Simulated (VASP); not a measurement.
CdGeAs₂ (chalcopyrite) is relaxed at rising pressure, each step from the one before. Symmetry mostly holds the structure type, and other phases were not tried. The mesh follows the cell, and a change of mesh leaves a small step in the series. The gaps are taken only at the points of these coarse meshes, without spin–orbit coupling: the true LDA gap can be smaller or closed, and the dip at 5 GPa is no safe trend.

Consider the following.

Space group I-42d (No. 122); a = 5.8945 Å, b = 5.8945 Å, c = 11.2166 Å, α = 90.00°, β = 90.00°, γ = 90.00°

```csv
atom,site,symmetry,x,y,z
Cd,4a,-4..,0.0000,0.0000,0.0000
Ge,4b,-4..,0.0000,0.0000,0.5000
As,8d,.2.,0.2744,0.2500,0.1250
```
(The calculation used a cell of 8 atoms; values per cell refer to that cell.)

All values below come from LDA (Ceperley-Alder, Perdew-Zunger), VASP's LDA PAW potentials (set 64) (plane waves; VASP 6.6.1). Numerical set-up: 500 eV cut-off, 5×5×5 Γ-centred mesh, Gaussian smearing of 0.050 eV, potentials Cd Ge_d As.

```tsv
P (GPa)	V (Å³/atom)	H − H(0) (eV/atom)	space group	gap on the mesh (eV)	k-mesh
0	24.36	0.000	I-42d	0.22	5×5×5
5	?	?	I-42d	0.08	6×6×6
10	21.67	1.428	I-42d	0.39	6×6×6
20	?	?	I-42d	0.46	6×6×6
```

Q: Some entries are withheld; supply them.

A: 
- 20, V (Å³/atom): 20.04
- 20, H − H(0) (eV/atom): 2.726
- 5, V (Å³/atom): 22.81
- 5, H − H(0) (eV/atom): 0.734

Pressures at which the relaxation failed are left out.

The compound is CdGeAs2 in the chalcopyrite structure.
